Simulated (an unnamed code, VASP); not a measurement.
# Cu3OF: VASP beside the unnamed code, part 2 of 2

Wanted: the spread between two codes on one cell, functional and k mesh. The two relaxations start from unlike cells of this crystal (the structure described is the unnamed code's start), so only their ends are compared.

VASP 6.6.1 and the unnamed code.

So far: Set-up; VASP: relaxation of cell and atoms, PBE.

### 3. The unnamed code: relaxation of cell and atoms, PBE

Level of this step: the unnamed code beside VASP: Kohn-Sham DFT, plane waves, PBE (unnamed code).

The unnamed code runs on its PAW soft_1 files.

Its own start cell and the same functional, mesh and smearing now go to the unnamed code, which takes its cutoff from its data sets.

input.yaml reads:

```yaml
crystal:
  lattice:
    - [3.55, 0.0, 0.0]
    - [0.0, 3.55, 0.0]
    - [0.0, 0.0, 3.55]
  atoms:
    - { symbol: Cu, position: [0.0, 0.0, 0.5], spin: 0.6 }
    - { symbol: Cu, position: [0.0, 0.5, 0.0], spin: 0.6 }
    - { symbol: Cu, position: [0.5, 0.0, 0.0], spin: 0.6 }
    - { symbol: F, position: [0.5, 0.5, 0.5] }
    - { symbol: O, position: [0.0, 0.0, 0.0] }
magnetization:
  spin_polarized: true
kpoints:
  mp_grid: { grid: [8, 8, 8] }
scf:
  occupations: { method: fermi_dirac, width: 0.05 }
hamiltonian:
  xc: pbe
  pseudopotentials: { kind: paw, paw: { folder: soft_1 } }
relax:
  f_tol: 0.015
  max_steps: 70
  cell: {}
output:
  forces: true
  stress: true
```

Run with:

```bash
$ dft run input.yaml --threads 4 --pin off --max-ram 10240MiB --backend cpu --events-out ev --progress --plain --runs-dir out
```

Numbers of over 12 decimals in the logs are rounded to 6 here.

Log:

```text
Engine: dft, aarch64-unknown-linux-gnu
Pseudopotentials: kind: paw
Pseudopotential: Cu, paw, valence charge 19, recommended cutoff 420 eV (normal), soft_1/Cu.paw
Pseudopotential: F, paw, valence charge 7, recommended cutoff 420 eV (normal), soft_1/F.paw
Pseudopotential: O, paw, valence charge 6, recommended cutoff 420 eV (normal), soft_1/O.paw
Functional definition: PBE
  parameter kappa = 0.804
  parameter beta = 0.066725
  exchange = pbe_x(kappa = kappa, mu = beta*pi^2/3)
  correlation = pbe_c(beta = beta)
Crystal: 5 atoms, lattice volume = 44.739 Å³
Basis set: ecut = 420 eV, 895 PW (Γ), exchange–correlation on 48×48×48 points (8 copies of the dense FFT grid, shifted against one another)
Bands: 44, of which v1, the nominal top of the filled ones, is band 35 counted from 1 (34 counted from 0)
Symmetry: 48 space group operations
Space group: Pm-3m (ITA 221), of the structure as read, at distance tolerance 3.6e-5 Å
Magnetic group: BNS 221.92 (UNI 1594), of the structure as read, at distance tolerance 3.6e-5 Å
k-points: 35 of 512
Non-local potential: Cu, projectors of the file, l = 0: 3, l = 1: 2, l = 2: 3, l = 3: 1
Non-local potential: F, projectors of the file, l = 0: 2, l = 1: 2, l = 2: 1
Non-local potential: O, projectors of the file, l = 0: 2, l = 1: 2, l = 2: 1
PAW form: soft (Blöchl's): semilocal exchange-correlation on the pseudo side does not see the compensation charge
PAW one-centre angular grid: Cu, 590 points (default); XC on 64 Gauss nodes
PAW one-centre angular grid: F, 110 points (default); XC on 64 Gauss nodes
PAW one-centre angular grid: O, 110 points (default); XC on 64 Gauss nodes
Initial density: superposition of atomic densities (chi_scale 0.1, normalization cell, long waves kept (reshape's long-wave potential 0.02 eV rms))
Starting moments: Σ|m| = 1.8 μB on 3 of 5 sites
Initial wavefunctions: pseudopotential atomic-orbital guess
Functional: x = pbe(κ = 0.804, μ = 0.219515), c = pbe(β = 0.066725)
SCF iter   1: F=—  HF=-21252.235726 eV  |F-HF|=—  |Δ(HF+E_count)|=         —  Δρ=2.14e-1 (↑1.55e-1 ↓2.14e-1)  dr2=4.90e1  dr2_m=2.39e0  M=0.039 μB ∫|m|=0.163 μB  β_m=0.30  ethr=3.10e-3  ⟨swp⟩=6.1  Hψ=11032  notcnv=0  defer=6
preconditioner: auto → Kerker (q_TF=auto, 2.940 Å⁻¹)  [metal: Δε(μ)=0.075 eV  Ē_g=14.933 eV  σ=0.050 eV  W_gap=0.36  n_scr=18 (ndim 8)  ℏωp=37.7 eV  f_vac=0.000  D(μ)=0.56/eV (n_scr^D=0)]
spin=Collinear: Kerker preconditioning applied to the charge; magnetization (m = ρ↑ − ρ↓) channel mixes plain (no charge-response kernel on spin).
SCF iter   2: F=—  HF=-21245.592838 eV  |F-HF|=—  |Δ(HF+E_count)|=    6.64e0  Δρ=6.19e-2 (↑6.19e-2 ↓6.00e-2)  dr2=1.51e0  dr2_m=1.20e0  M=0.000 μB ∫|m|=0.180 μB  β_m=0.30  ethr=3.10e-3  ⟨swp⟩=4.0  Hψ=6317  notcnv=0  defer=172
preconditioner: auto → Resta (q_TF=auto, 2.940 Å⁻¹)  ε∞=7.8  [insulator: Δε(μ)=0.465 eV  Ē_g=14.447 eV  σ=0.050 eV  W_gap=0.96  n_scr=18 (ndim 8)  ℏωp=37.7 eV  f_vac=0.000  D(μ)=0.00/eV (n_scr^D=0)  ε∞_Penn≈7.8]
spin=Collinear: Resta preconditioning applied to the charge; magnetization (m = ρ↑ − ρ↓) channel mixes plain (no charge-response kernel on spin).
SCF iter   3: F=—  HF=-21245.490550 eV  |F-HF|=—  |Δ(HF+E_count)|=   1.02e-1  Δρ=4.39e-2 (↑4.37e-2 ↓4.39e-2)  dr2=5.45e-1  dr2_m=6.26e-1  M=0.000 μB ∫|m|=0.139 μB  β_m=0.30  ethr=2.15e-3  ⟨swp⟩=2.3  Hψ=4458  notcnv=0  defer=172
SCF iter   4: F=—  HF=-21245.614451 eV  |F-HF|=—  |Δ(HF+E_count)|=   1.24e-1  Δρ=3.88e-2 (↑3.88e-2 ↓2.18e-2)  dr2=1.44e-1  dr2_m=3.23e-1  M=0.000 μB ∫|m|=0.115 μB  β_m=0.30  ethr=7.79e-4  ⟨swp⟩=2.4  Hψ=5056  notcnv=0  defer=172
SCF iter   5: F=—  HF=-21245.666428 eV  |F-HF|=—  |Δ(HF+E_count)|=   5.20e-2  Δρ=3.21e-2 (↑3.21e-2 ↓1.14e-2)  dr2=1.74e-1  dr2_m=1.69e-1  M=0.000 μB ∫|m|=0.092 μB  β_m=0.30  ethr=2.06e-4  ⟨swp⟩=2.0  Hψ=5672  notcnv=0  defer=172
SCF iter   6: F=—  HF=-21245.638832 eV  |F-HF|=—  |Δ(HF+E_count)|=   2.76e-2  Δρ=1.60e-2 (↑1.60e-2 ↓1.39e-2)  dr2=4.33e-3  dr2_m=9.04e-2  M=0.000 μB ∫|m|=0.070 μB  β_m=0.30  ethr=2.06e-4  ⟨swp⟩=2.1  Hψ=4272  notcnv=0  defer=172
Mixer restart at iter 6: flushing history
spin-set hold released at iteration 6 (site moments contracting): the magnetisation degrees of freedom join the quasi-Newton model from the next iteration; the mixer history was flushed
SCF iter   7: F=—  HF=-21245.641221 eV  |F-HF|=—  |Δ(HF+E_count)|=   2.39e-3  Δρ=1.23e-2 (↑1.23e-2 ↓9.54e-3)  dr2=3.41e-3  dr2_m=4.83e-2  M=0.000 μB ∫|m|=0.055 μB  β_m=0.65  ethr=6.18e-6  ⟨swp⟩=2.1  Hψ=4828  notcnv=0  defer=172
SCF iter   8: F=—  HF=-21245.650914 eV  |F-HF|=—  |Δ(HF+E_count)|=   9.69e-3  Δρ=5.68e-3 (↑3.74e-3 ↓5.68e-3)  dr2=2.22e-2  dr2_m=3.98e-4  M=0.000 μB ∫|m|=0.011 μB  β_m=0.50  ethr=4.87e-6  ⟨swp⟩=2.2  Hψ=5446  notcnv=0  defer=172
[...]
spin=Collinear: Kerker preconditioning applied to the charge; magnetization (m = ρ↑ − ρ↓) channel mixes plain (no charge-response kernel on spin).
SCF iter   2: F=—  HF=-21248.079401 eV  |F-HF|=—  |Δ(HF+E_count)|=   1.80e-4  Δρ=3.77e-4 (↑3.77e-4 ↓3.67e-4)  dr2=2.59e-4  dr2_m=3.83e-5  M=-0.000 μB ∫|m|=0.001 μB  β_m=0.40  ethr=1.87e-6  ⟨swp⟩=1.7  Hψ=3148  notcnv=0
[...]
preconditioner: auto → Kerker (q_TF=auto, 2.795 Å⁻¹)  [metal: Δε(μ)=0.088 eV  Ē_g=11.651 eV  σ=0.050 eV  W_gap=0.40  n_scr=26 (ndim 8)  ℏωp=32.4 eV  f_vac=0.006  D(μ)=0.37/eV (n_scr^D=0)]
spin=Collinear: Kerker preconditioning applied to the charge; magnetization (m = ρ↑ − ρ↓) channel mixes plain (no charge-response kernel on spin).
SCF iter   2: F=—  HF=-21248.078992 eV  |F-HF|=—  |Δ(HF+E_count)|=   7.14e-3  Δρ=6.06e-4 (↑6.06e-4 ↓6.06e-4)  dr2=3.52e-5  dr2_m=1.86e-11  M=-0.000 μB ∫|m|=0.000 μB  β_m=0.58  ethr=8.90e-8  ⟨swp⟩=2.0  Hψ=4010  notcnv=0
SCF iter   3: F=—  HF=-21248.084708 eV  |F-HF|=—  |Δ(HF+E_count)|=   5.72e-3  Δρ=1.26e-4 (↑1.26e-4 ↓1.26e-4)  dr2=8.03e-6  dr2_m=1.83e-12  M=-0.000 μB ∫|m|=0.000 μB  β_m=0.52  ethr=5.03e-8  ⟨swp⟩=2.0  Hψ=4516  notcnv=0
SCF iter   4: F=—  HF=-21248.084872 eV  |F-HF|=—  |Δ(HF+E_count)|=   1.64e-4  Δρ=2.96e-5 (↑2.96e-5 ↓2.95e-5)  dr2=1.19e-6  dr2_m=3.64e-13  M=-0.000 μB ∫|m|=0.000 μB  β_m=0.44  ethr=1.15e-8  ⟨swp⟩=2.0  Hψ=4694  notcnv=0
SCF iter   5: F=—  HF=-21248.084876 eV  |F-HF|=—  |Δ(HF+E_count)|=   3.60e-6  Δρ=1.55e-5 (↑1.55e-5 ↓1.55e-5)  dr2=1.16e-7  dr2_m=3.20e-13  M=-0.000 μB ∫|m|=0.000 μB  β_m=0.72  ethr=1.70e-9  ⟨swp⟩=2.0  Hψ=4126  notcnv=0
SCF iter   6: F=—  HF=-21248.084877 eV  |F-HF|=—  |Δ(HF+E_count)|=   1.63e-6  Δρ=1.04e-5 (↑1.04e-5 ↓1.04e-5)  dr2=7.87e-8  dr2_m=8.08e-14  M=-0.000 μB ∫|m|=0.000 μB  β_m=0.86  ethr=1.66e-10  ⟨swp⟩=2.0  Hψ=4694  notcnv=0
SCF iter   7: F=—  HF=-21248.084878 eV  |F-HF|=—  |Δ(HF+E_count)|=   6.09e-7  Δρ=6.76e-6 (↑6.76e-6 ↓6.76e-6)  dr2=5.94e-8  dr2_m=1.14e-14  M=-0.000 μB ∫|m|=0.000 μB  β_m=0.85  ethr=1.12e-10  ⟨swp⟩=2.0  Hψ=4334  notcnv=0
SCF iter   8: F=—  HF=-21248.084878 eV  |F-HF|=—  |Δ(HF+E_count)|=   2.54e-7  Δρ=1.20e-6 (↑1.20e-6 ↓1.20e-6)  dr2=4.27e-9  dr2_m=2.05e-15  M=-0.000 μB ∫|m|=0.000 μB  β_m=0.92  ethr=8.48e-11  ⟨swp⟩=2.0  Hψ=4328  notcnv=0
SCF iter   9: F=—  HF=-21248.084868 eV  |F-HF|=—  |Δ(HF+E_count)|=   1.02e-5  Δρ=9.56e-7 (↑9.55e-7 ↓9.56e-7)  dr2=1.62e-9  dr2_m=6.43e-16  M=-0.000 μB ∫|m|=0.000 μB  β_m=0.96  ethr=6.10e-12  ⟨swp⟩=2.0  Hψ=4698  notcnv=0
SCF iter  10: F=—  HF=-21248.084868 eV  |F-HF|=—  |Δ(HF+E_count)|=  1.09e-10  Δρ=2.11e-7 (↑2.11e-7 ↓2.11e-7)  dr2=1.09e-10  dr2_m=6.55e-18  M=0.000 μB ∫|m|=0.000 μB  β_m=0.98  ethr=2.32e-12  ⟨swp⟩=2.1  Hψ=4418  notcnv=0
SCF iter  11: F=-21248.084868 eV  HF=-21248.084868 eV  |F-HF|=3.64e-12  |Δ(HF+E_count)|=  1.09e-11  Δρ=5.96e-8 (↑5.96e-8 ↓5.94e-8)  dr2=1.13e-11  dr2_m=7.97e-18  M=0.000 μB ∫|m|=0.000 μB  ethr=1.00e-12  ⟨swp⟩=3.0  Hψ=7316  notcnv=0
the starting moments were not kept: the SCF closed with an absolute magnetisation of 2.8e-9 μB, where they sum to 1.8 μB in size (3 sites). That is at most 0.1 of that sum. Measured as dr2_m measures the in/out step, that magnetisation stands 2.1e-18 eV from none, at or under the dr2_threshold of 5.0e-11 eV: it is no larger than a step whose dr2_m would equal this threshold.
SCF 9 converged in 11 iterations: F = -21248.084868 eV  dr2 = 1.13e-11
relax step   9: F+E_penalty+E_count = -21248.08486790 eV  Δ(F+E_penalty+E_count) = -5.520e-3 eV  max|allowed force component| = 1.846e-29 eV/Å  Δτ_max = 0.0000 Å  P = -0.001 GPa  Ω = 60.580 Å³  stress off target by 1.15e-3 GPa  SCF on the basis re-selected at this cell (its energy is not comparable with the rows above)  (11 SCF iters)
basis re-selected at this cell: Δ(F+E_penalty+E_count) = -5.520e-3 eV, ΔP = -0.028 GPa vs the last step (what re-selecting the basis moved, of the pressure what is left beyond the Pulay correction that the steps carried, after the strain that the cell walked since its last selection, with what the two solves' SCF thresholds leave and, on support functions, any second-order correction that the steps lacked; it is no m [...]
SCF converged after 11 iterations
Magnetization: 0.0000 μB (35.0000 up, 35.0000 down)
Absolute magnetization: 0.0000 μB (∫|ρ↑−ρ↓|, with the PAW one-centre terms)
Spin contamination: 0.0000 ħ² per cell (⟨S²⟩ above its minimum at these occupations)
Per-site moments (μB) at R_I (Å): [(3.0474455583926003e-10, 0.810036), (3.0474511540675574e-10, 0.810036), (3.047448359863747e-10, 0.810036), (3.7378922056117034e-11, 1.145564), (4.349502629259164e-10, 0.810036)]
Free energy (F): -21248.084868 eV
Harris-Foulkes:  -21248.084868 eV  (|F-HF|=3.64e-12)
Internal energy: -21248.081176 eV  (E = F + TS)
E sigma→0 (E₀):  -21248.083022 eV
Entropy (-TS):   -0.003692 eV (-0.738 meV/atom)
Fermi energy:    10.485558 eV
--- Per-component energies (eV) ---
  E_band       = -1381.947076
  E_kinetic    = 1139.378728
  E_local      = -16598.412559  (includes V_loc(G=0)·N_el)
  E_nonlocal   = 2851.653054
  E_hartree    = 7027.616880
  E_xc         = -347.130362
  E_vxc        = -446.110696  (∫ρ·V_xc dr)
  E_paw        = -5837.025294  (= ΣΔE_a)
  E_vpaw       = -2383.694627  (= ΣTr[D̂ρ^β])
  E_aug_tail   = 0.004920  (compensation charges beyond the density's cutoff)
  E_ewald      = -9484.166542
  E_smearing   = -0.003692  (= −TS)
  E_closure    = 0.000000  (closes the sum)
  Σ components = -21248.084868   (vs F -21248.084868, Δ=0.00e0)
--- Forces (eV/Å), atoms counted from 1 ---
  atom   1  Cu    -0.00000000    -0.00000000     0.00000000
  atom   2  Cu    -0.00000000     0.00000000     0.00000000
  atom   3  Cu    -0.00000000    -0.00000000    -0.00000000
  atom   4  F      0.00000000     0.00000000     0.00000000
  atom   5  O      0.00000000    -0.00000000     0.00000000
  max |Σ_I F_I| component: 1.29e-29 eV/Å
--- Stress (GPa, compression-positive) ---
       -0.001152       0.000000       0.000000
        0.000000      -0.001152       0.000000
        0.000000       0.000000      -0.001152
  P = ⅓ Tr σ = -0.0012 GPa (-0.012 kbar)
--- Relaxed structure (7 steps of the walk, 7 accepted, 2 SCFs on fresh bases) ---
  F+E_penalty+E_count = -21248.08486790 eV   max|allowed force component| = 1.846e-29 eV/Å   (the final SCF, on the basis selected at the relaxed cell)
  cell:  # Å, volume = 60.5802 Å³
    - [3.927446, 0, 0]
    - [0, 3.927446, 0]
    - [0, 0, 3.927446]
  atoms:
    - { symbol: Cu, position: [0, 0, 0.5] }
    - { symbol: Cu, position: [0, 0.5, 0] }
    - { symbol: Cu, position: [0.5, 0, 0] }
    - { symbol: F, position: [0.5, 0.5, 0.5] }
    - { symbol: O, position: [0, 0, 0] }
```

Elapsed: 23 s, on 4 threads of Arm Neoverse V1, shared host; peak memory 0.46 GiB.

### 4. Comparison

Known differences besides the potentials themselves: the data sets hold 70 valence electrons in the unnamed code (on its PAW soft_1 files) and 46 in VASP; the cutoff is 420 eV in the unnamed code and 600 eV in VASP; the unnamed code adds a Pulay correction to the stress that steers its cell, VASP none. Total energies have different zeros and are not compared.

The two programs side by side:

```csv
quantity,unnamed code,VASP,difference
volume (Å³),60.58,60.72,-0.24 %
"edge a after relaxation, in the typed setting (Å)",3.927,3.931,-0.08 %
```

### 5. Summary of results

```yaml
difference_in_volume_relaxation_of_cell_and_atoms_pbe: -0.24 %
```

The difference in volume is -0.24 % (relaxation of cell and atoms, PBE), within the 1.2 % picked in this series as the mark of a large difference, as far as the stopping tolerances let one tell. The data sets hold unlike numbers of valence electrons (70 in the unnamed code and 46 in VASP), so part of the differences may come from the potentials. How closely two codes agree says nothing of how well the functional describes the real material.

[Lines on the potential files, build, host, timing and source positions are cut from VASP's logs without a mark.]

[Logs are printed without paths, hosts, clocks, repeated set-up lines and the standing remarks that a program may print on its own settings, such as how far it seeks lower states.]

[Hosts, paths, dates, database ids (printed as entryN), source tags and the programs' standing remarks are cut or masked in the printed files.]

[VASP runs that did not converge can be left out without a line of their own.]
